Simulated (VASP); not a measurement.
# InAs in VASP: how settings move the PBE single point, part 2 of 2

VASP 6.6.1, plane waves, PAW; reference level PBE. The steps go on from the part before.

## Step 5: Variant 3

INCAR reads:

```
ENCUT = 520.000000
SIGMA = 0.020000
EDIFF = 1.00e-07
GGA = PE
PREC = Accurate
IBRION = -1
ISIF = 2
ISMEAR = -1
NBANDS = 16
NSW = 0
LASPH = .TRUE.
LCHARG = .FALSE.
LWAVE = .FALSE.
LREAL = .FALSE.
ALGO = Conjugate
NELM = 73
```

KPOINTS reads:

```
KPOINTS created by Atomic Simulation Environment
0
Gamma
8 8 8
0 0 0
```

POSCAR reads:

```
In As
 1.0000000000000000
     0.0000000000000000    3.1767740920000000    2.9167708661999998
     3.1767740920000000    0.0000000000000000    2.9167708661999998
     3.1767740920000000    3.1767740920000000    0.0000000000000000
 In  As
   1   1
Cartesian
  0.0000000000000000  0.0000000000000000  0.0000000000000000
  1.5883870460000000  1.5883870460000000  1.4583854330999999
```

Launch:

```console
> mpirun -np 1 vasp_std
```

Printed to the terminal (iteration lines stand in OSZICAR):

```text
POSCAR found type information on POSCAR InAs
 POSCAR found :  2 types and       2 ions
 LDA part: xc-table for (Slater+PW92), standard interpolation
 POSCAR, INCAR and KPOINTS ok, starting setup
 FFT: planning ... GRIDC
 FFT: planning ... GRID_SOFT
 FFT: planning ... GRID
 WAVECAR not read
 entering main loop
 gam= 0.000 g(H,U,f)=  0.883E+00 0.530E+00 0.258E-05 ort(H,U,f) = 0.000E+00 0.000E+00 0.000E+00
 gam= 0.000 trial= 0.400  step=  0.3325 mean=  0.4000
 gam= 0.294 g(H,U,f)=  0.308E+00 0.108E+00 0.500E-06 ort(H,U,f) =-0.232E+00 0.235E+00 0.105E-05
 gam= 0.294 trial= 0.393  step=  0.4308 mean=  0.3932
 gam= 0.092 g(H,U,f)=  0.318E-01 0.667E-02 0.162E-07 ort(H,U,f) =-0.416E-01 0.431E-01 0.132E-06
 gam= 0.092 trial= 0.397  step=  0.6867 mean=  0.3970
 gam= 0.265 g(H,U,f)=  0.919E-02 0.992E-03 0.100E-08 ort(H,U,f) =-0.372E-02 0.394E-02 0.684E-08
 gam= 0.265 trial= 0.426  step=  0.4966 mean=  0.4260
 gam= 0.371 g(H,U,f)=  0.373E-02 0.471E-04 0.438E-10 ort(H,U,f) =-0.299E-03 0.217E-03-0.494E-09
 gam= 0.371 trial= 0.433  step=  0.3988 mean=  0.4330
 gam= 0.104 g(H,U,f)=  0.381E-03 0.132E-04 0.829E-10 ort(H,U,f) =-0.244E-04 0.726E-04-0.227E-09
 gam= 0.104 trial= 0.430  step=  0.7259 mean=  0.4296
 gam= 0.266 g(H,U,f)=  0.100E-03 0.417E-05 0.177E-10 ort(H,U,f) = 0.248E-05 0.103E-04 0.272E-10
[... 14 lines left out ...]
  continued last = 0.782  step=  1.0631 harm=  1.0631 4th-ord=  0.9735
  steps along line     -0.52112E-04   0.52112E-04   0.52112E+00   0.11725E+01   0.78168E+00
  energies along line   0.21365E-10  -0.21365E-10  -0.27205E-06  -0.36456E-06  -0.34249E-06
 gam= 0.000 g(H,U,f)=  0.926E-06 0.328E-07 0.410E-14 ort(H,U,f) =-0.277E-06-0.320E-08 0.313E-13
 gam= 0.000 trial= 0.575  step=  0.1858 mean=  0.5753
 gam= 0.000 g(H,U,f)=  0.196E-06 0.801E-08 0.176E-13 ort(H,U,f) = 0.411E-06 0.152E-07 0.816E-14
 gam= 0.000 trial= 0.536  step=  0.1413 mean=  0.5364
  continued last = 0.159  step=  0.0480 harm=  0.0548 4th-ord=  0.0480
  continued last = 0.071  step=  0.0202 harm=  0.0262 4th-ord=  0.0202
  continued last = 0.031  step=  0.0092 harm=  0.0125 4th-ord=  0.0096 spline=  0.0092
  continued last = 0.014  step=  0.0048 harm=  0.0062 4th-ord=  0.0050 spline=  0.0048
  continued last = 0.006  step=  0.0021 harm=  0.0028 4th-ord=  0.0022 spline=  0.0021
  continued last = 0.003  step=  0.0006 harm=  0.0039 4th-ord=  0.0006 spline=  0.0006
  continued last = 0.001  step=  0.0013 harm= -0.8337 4th-ord=  0.0013 spline=  0.0012
  continued last = 0.002  step=  0.0012 harm=  0.0011 4th-ord=  0.0012 spline=  0.0012
  steps along line     -0.53636E-04   0.53636E-04   0.53636E+00   0.15892E+00   0.70632E-01   0.31392E-01   0.13952E-01   0.62009E-02   0.27559E-02   0.12249E-02   0.18373E-02
  energies along line   0.10964E-10  -0.10964E-10   0.98420E-07   0.14639E-07   0.50431E-08   0.16310E-08   0.34356E-09   0.14006E-09   0.28808E-09  -0.25057E-09  -0.13438E-09
 final diagonalization occupied
```

OSZICAR:

```text
N       E                     dE             d eps       ncg     rms           ort
DAV:   1     0.112727994896E+03    0.11273E+03   -0.87051E+03   944   0.136E+03
DAV:   2     0.135981939266E+00   -0.11259E+03   -0.10803E+03   944   0.292E+02
DAV:   3    -0.774207475677E+01   -0.78781E+01   -0.78352E+01   944   0.762E+01
DAV:   4    -0.793993337510E+01   -0.19786E+00   -0.19781E+00   944   0.133E+01
DAV:   5    -0.794918284987E+01   -0.92495E-02   -0.92492E-02   944   0.255E+00
SDA:   6    -0.734873649329E+01    0.60045E+00   -0.92492E-02   944   0.141E+01   0.000E+00
CGA:   7    -0.758335232748E+01   -0.23462E+00   -0.23488E+00   944   0.416E+00   0.258E-02
CGA:   8    -0.767315409077E+01   -0.89802E-01   -0.89763E-01   944   0.384E-01   0.154E-02
CGA:   9    -0.768642854677E+01   -0.13274E-01   -0.13241E-01   944   0.102E-01   0.221E-03
CGA:  10    -0.768896886042E+01   -0.25403E-02   -0.25430E-02   944   0.377E-02  -0.822E-04
CGA:  11    -0.768971434937E+01   -0.74549E-03   -0.74632E-03   944   0.394E-03   0.482E-04
CGA:  12    -0.768986098022E+01   -0.14663E-03   -0.14473E-03   944   0.105E-03   0.128E-04
CGA:  13    -0.768988409789E+01   -0.23118E-04   -0.22959E-04   944   0.307E-04  -0.935E-05
CGA:  14    -0.768989360333E+01   -0.95054E-05   -0.91384E-05   944   0.741E-05   0.370E-05
CGA:  15    -0.768989664864E+01   -0.30453E-05   -0.28597E-05   944   0.391E-05   0.174E-05
SDA:  16    -0.768989851438E+01   -0.18657E-05   -0.27483E-05   944   0.762E-05  -0.275E-05
CGA:  17    -0.768989940291E+01   -0.88852E-06   -0.11124E-05   944   0.938E-06   0.166E-05
SDA:  18    -0.768989961143E+01   -0.20852E-06   -0.23057E-06   944   0.410E-06   0.340E-06
SDA:  19    -0.768989997965E+01   -0.36822E-06   -0.36849E-06   944   0.959E-06  -0.280E-06
SDA:  20    -0.768989998550E+01   -0.58455E-08   -0.89056E-07   944   0.204E-06   0.426E-06
   1 F= -.76899000E+01 E0= -.76898977E+01  d E =-.454777E-05
```

From OUTCAR:

```text
k-points           NKPTS =     59   k-points in BZ     NKDIM =     59   number of bands    NBANDS=     16

   NELECT =      18.0000    total number of electrons

   dimension x,y,z NGX =    32 NGY =   32 NGZ =   36
   dimension x,y,z NGXF=    64 NGYF=   64 NGZF=   72

  energy-cutoff  :      520.00
  volume of cell :       58.87
      direct lattice vectors                 reciprocal lattice vectors
     0.000000000  3.176774092  2.916770866    -0.157392369  0.157392369  0.171422447
     3.176774092  0.000000000  2.916770866     0.157392369 -0.157392369  0.171422447
     3.176774092  3.176774092  0.000000000     0.157392369  0.157392369 -0.171422447

 k-points in reciprocal lattice and weights: KPOINTS created by Atomic Simulation Env
   0.00000000  0.00000000  0.00000000       0.002
   0.12500000 -0.00000000  0.00000000       0.016
   0.25000000 -0.00000000  0.00000000       0.016
   0.37500000  0.00000000  0.00000000       0.016
   0.50000000 -0.00000000  0.00000000       0.008
   0.12500000  0.12500000  0.00000000       0.004
   0.25000000  0.12500000  0.00000000       0.016
   0.37500000  0.12500000  0.00000000       0.016
[... 51 more k-points ...]

 E-fermi :   4.0057

 k-point     1 :       0.0000    0.0000    0.0000
  band No.  band energies     occupation
      1     -10.3951      2.00000
      2     -10.3951      2.00000
      3     -10.3677      2.00000
      4     -10.2970      2.00000
      5     -10.2788      2.00000
      6      -7.5635      2.00000
      7       3.3425      2.00000
      8       3.7758      1.99998
      9       3.7758      1.99998
     10       4.1168      0.00762
     11       7.6917      0.00000
     12       7.8655      0.00000
     13       7.8655      0.00000
     14      11.1868      0.00000
     15      12.7479      0.00000
     16      13.7618      0.00000

 k-point     2 :       0.1250   -0.0000    0.0000
  band No.  band energies     occupation
      1     -10.4046      2.00000
      2     -10.3903      2.00000
      3     -10.3688      2.00000
      4     -10.2974      2.00000
      5     -10.2780      2.00000
      6      -7.4205      2.00000
      7       1.9425      2.00000
      8       3.5814      2.00000
      9       3.8522      1.99906
     10       4.8014      0.00000
     11       7.7173      0.00000
     12       8.0932      0.00000
     13       8.1863      0.00000
     14      11.9428      0.00000
     15      12.1668      0.00000
     16      12.7997      0.00000

 k-point     3 :       0.2500   -0.0000    0.0000
  band No.  band energies     occupation
      1     -10.4353      2.00000
      2     -10.3800      2.00000
      3     -10.3627      2.00000
      4     -10.2976      2.00000
      5     -10.2747      2.00000
      6      -7.0300      2.00000
      7       0.3005      2.00000
      8       3.1924      2.00000
      9       3.5651      2.00000
     10       4.9571      0.00000
     11       8.3174      0.00000
     12       8.3739      0.00000
     13       9.0744      0.00000
     14      11.9171      0.00000
     15      12.2336      0.00000
     16      12.9213      0.00000

[... the tables of k-points 4 to 59 left out ...]

  Total       -0.2119194     -0.2119194      0.6608560      0.0000000      0.0000000      0.0000000
  in kB       -5.7673505     -5.7673505     17.9850842      0.0000000      0.0000000      0.0000000
  external PRESSURE =       2.1501277 kB  Pullay stress =       0.0000000 kB

 POSITION                                       TOTAL-FORCE (eV/Angst)
 -----------------------------------------------------------------------------------
      0.00000      0.00000      0.00000        -0.000000     -0.000000     -0.000000
      1.58839      1.58839      1.45839         0.000000      0.000000      0.000000
 -----------------------------------------------------------------------------------
    total drift:                               -0.000002     -0.000002      0.000003

  FREE ENERGIE OF THE ION-ELECTRON SYSTEM (eV)
  ---------------------------------------------------
  free  energy   TOTEN  =        -7.6898999855 eV

  energy  without entropy=       -7.6898954377  energy(sigma->0) =       -7.68989771
```

Wall time 77 s (1 MPI rank of Intel Xeon Platinum 8488C, shared host); peak memory 0.26 GiB.

Changed: ALGO = Conjugate, NELM = 73. The run ends normally. Against the reference the energy moves by less than 0.1 meV/atom. The route differs and the result agrees.

## Step 6: All runs together

The summary covers parts 1 to 2.

| run | changed | ending | energy change (meV/atom) | pressure (GPa) | gap on the mesh (eV; negative: overlap) | electronic steps | time | usable |
| --- | --- | --- | --- | --- | --- | --- | --- | --- |
| ref. | – | converged | 0 | 0.2 | 0.26 | 14 | 62 s | yes |
| 1 | ISMEAR = -5, SIGMA = 0.5, NELM = 65 | converged | 0.0 | 0.2 | 0.26 | 14 | 59 s | yes |
| 2 | ENCUT = 300, LREAL = Auto, NELM = 68 | converged | 0.4 | 0.0 | 0.26 | 14 | 42 s | yes |
| 3 | ALGO = Conjugate, NELM = 73 | converged | 0.0 | 0.2 | 0.26 | 20 | 77 s | yes |

**Reading.** Of 3 altered inputs, 3 gave usable results. Among the usable ones with comparable energies, «ENCUT = 300, LREAL = Auto, NELM = 68» moves the energy most, by 0.4 meV/atom.
